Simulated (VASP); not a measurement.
Level of theory: SCAN meta-GGA, VASP's PBE PAW potentials (set 64) (plane waves; VASP 6.6.1).

VASP input:

POSCAR:
```
Na2S
1
    0.0000000000     3.3070720286     3.3070720286
    3.3070720286     0.0000000000     3.3070720286
    3.3070720286     3.3070720286     0.0000000000
Na S
2 1
Direct
  0.2500000000   0.2500000000   0.2500000000
  0.7500000000   0.7500000000   0.7500000000
  0.0000000000   0.0000000000   0.0000000000
```

KPOINTS:
```
K-points
0
gamma
 6 6 6
```

### INCAR
```
! general
SYSTEM  = Na2S
PREC    = Accurate
ENCUT   = 520
LREAL   = .FALSE.   ! projection in real space or not
LASPH   = .TRUE.   ! aspherical one-centre terms

! electronic loop
EDIFF   = 1E-7   ! SCF stop (eV)
NELM    = 100   ! most electronic steps
ALGO    = Normal
LMIXTAU = .TRUE.

! smearing
ISMEAR  = 0
SIGMA   = 0.05

! functional
METAGGA = SCAN

! ions
ISIF    = 2

! output
LWAVE   = .FALSE.
LCHARG  = .FALSE.
```

POTCAR, in this order: Na_pv S (PBE.64 set). Program: vasp_std.

What VASP printed:

**OSZICAR**
```
       N       E                     dE             d eps       ncg     rms          rms(c)
DAV:   1     0.132857330816E+03    0.13286E+03   -0.10658E+04   448   0.150E+03
DAV:   2    -0.129175984929E+02   -0.14577E+03   -0.14274E+03   484   0.375E+02
DAV:   3    -0.244547284005E+02   -0.11537E+02   -0.11469E+02   556   0.104E+02
DAV:   4    -0.246622545205E+02   -0.20753E+00   -0.20744E+00   526   0.153E+01
DAV:   5    -0.246665827483E+02   -0.43282E-02   -0.43281E-02   584   0.221E+00    0.381E+00
DAV:   6    -0.219187369062E+02    0.27478E+01   -0.22177E+00   484   0.132E+01    0.360E+00
DAV:   7    -0.214578443367E+02    0.46089E+00   -0.27060E-01   460   0.734E+00    0.223E+00
DAV:   8    -0.227382273045E+02   -0.12804E+01   -0.90571E-01   448   0.550E+00    0.106E+00
DAV:   9    -0.218665732760E+02    0.87165E+00   -0.46904E-01   448   0.554E+00    0.551E-01
DAV:  10    -0.217703160901E+02    0.96257E-01   -0.16251E-01   448   0.509E+00    0.395E-01
DAV:  11    -0.218352323015E+02   -0.64916E-01   -0.20708E-02   448   0.192E+00    0.365E-01
DAV:  12    -0.218297407262E+02    0.54916E-02   -0.87422E-04   604   0.400E-01    0.480E-01
DAV:  13    -0.218514513225E+02   -0.21711E-01   -0.95356E-02   448   0.376E+00    0.145E-01
DAV:  14    -0.218489342232E+02    0.25171E-02   -0.31068E-03   460   0.686E-01    0.118E-01
DAV:  15    -0.218488053485E+02    0.12887E-03   -0.11874E-04   550   0.153E-01    0.112E-01
DAV:  16    -0.218487423728E+02    0.62976E-04   -0.18859E-03   448   0.634E-01    0.600E-02
DAV:  17    -0.218582070075E+02   -0.94646E-02   -0.52292E-03   448   0.904E-01    0.616E-02
DAV:  18    -0.218583036251E+02   -0.96618E-04   -0.17149E-04   448   0.161E-01    0.706E-02
DAV:  19    -0.218584195288E+02   -0.11590E-03   -0.18167E-04   448   0.200E-01    0.415E-02
DAV:  20    -0.218584547752E+02   -0.35246E-04   -0.84989E-05   448   0.124E-01    0.122E-02
DAV:  21    -0.218584493224E+02    0.54528E-05   -0.21726E-05   448   0.626E-02    0.888E-03
DAV:  22    -0.218584635311E+02   -0.14209E-04   -0.90629E-06   448   0.344E-02    0.707E-03
DAV:  23    -0.218584712309E+02   -0.76998E-05   -0.82063E-06   448   0.397E-02    0.701E-03
DAV:  24    -0.218584767496E+02   -0.55187E-05   -0.12388E-06   460   0.127E-02    0.361E-03
DAV:  25    -0.218584791000E+02   -0.23504E-05   -0.88892E-07   448   0.957E-03    0.112E-03
DAV:  26    -0.218584776832E+02    0.14168E-05   -0.17827E-07   504   0.408E-03    0.109E-03
DAV:  27    -0.218584749733E+02    0.27099E-05   -0.15229E-07   400   0.471E-03    0.694E-04
DAV:  28    -0.218584731372E+02    0.18361E-05   -0.70746E-08   320   0.388E-03    0.754E-04
DAV:  29    -0.218584724262E+02    0.71096E-06   -0.11945E-08   314   0.185E-03    0.639E-04
DAV:  30    -0.218584722920E+02    0.13428E-06   -0.19969E-08   320   0.182E-03    0.402E-04
DAV:  31    -0.218584716860E+02    0.60590E-06   -0.10133E-08   320   0.161E-03    0.842E-05
DAV:  32    -0.218584717386E+02   -0.52600E-07   -0.79248E-10   224   0.423E-04
   1 F= -.21858472E+02 E0= -.21858472E+02  d E =-.253833E-15
```

**OUTCAR**
```
------------------------ aborting loop because EDIFF is reached ----------------------------------------
  FORCE on cell =-STRESS in cart. coord.  units (eV):
  Direction    XX          YY          ZZ          XY          YZ          ZX
  --------------------------------------------------------------------------------------
  Total       -0.8000430     -0.8000430     -0.8000430      0.0000000     -0.0000000      0.0000000
  in kB      -17.7199690    -17.7199690    -17.7199690      0.0000000     -0.0000000      0.0000000
  external PRESSURE =     -17.7199690 kB  Pullay stress =       0.0000000 kB
  volume of cell :       72.34
      direct lattice vectors                 reciprocal lattice vectors
     0.000000000  3.307072029  3.307072029    -0.151191143  0.151191143  0.151191143
     3.307072029  0.000000000  3.307072029     0.151191143 -0.151191143  0.151191143
     3.307072029  3.307072029  0.000000000     0.151191143  0.151191143 -0.151191143
 POSITION                                       TOTAL-FORCE (eV/Angst)
 -----------------------------------------------------------------------------------
      1.65354      1.65354      1.65354        -0.000000     -0.000000      0.000000
      4.96061      4.96061      4.96061         0.000000      0.000000     -0.000000
      0.00000      0.00000      0.00000        -0.000000     -0.000000     -0.000000
 -----------------------------------------------------------------------------------
    total drift:                                0.000000      0.000000      0.000000
  FREE ENERGIE OF THE ION-ELECTRON SYSTEM (eV)
  ---------------------------------------------------
  free  energy   TOTEN  =       -21.8584717386 eV

  energy  without entropy=      -21.8584717386  energy(sigma->0) =      -21.85847174
```
(Selected blocks of OUTCAR.)

The compound is Na2S in the antifluorite structure. This cell is one point of a volume scan, at 1.06 of the reference volume.
